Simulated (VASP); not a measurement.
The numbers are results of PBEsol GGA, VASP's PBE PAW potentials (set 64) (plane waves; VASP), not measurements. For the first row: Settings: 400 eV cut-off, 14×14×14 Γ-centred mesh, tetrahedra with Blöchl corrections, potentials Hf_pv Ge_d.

```csv
system,energy (eV/atom)
"HfGe2 (relaxed from the MoSi2 structure, space group I4/mmm)",-7.1363
Hf (hcp),-10.5027
Ge (diamond),-4.9367
```

The references are the elements' solids at the same level; no temperature or zero-point terms are added.

The MoSi₂-type cell of HfGe₂ is hypothetical: the known compound has the orthorhombic ZrSi₂ structure.

What is the formation energy per atom of HfGe₂ in this MoSi₂-type structure?

The references average (1×(-10.5027) + 2×(-4.9367))/3 = -6.7920 eV, so the formation energy is -7.1363 − (-6.7920) = -0.344 eV/atom.
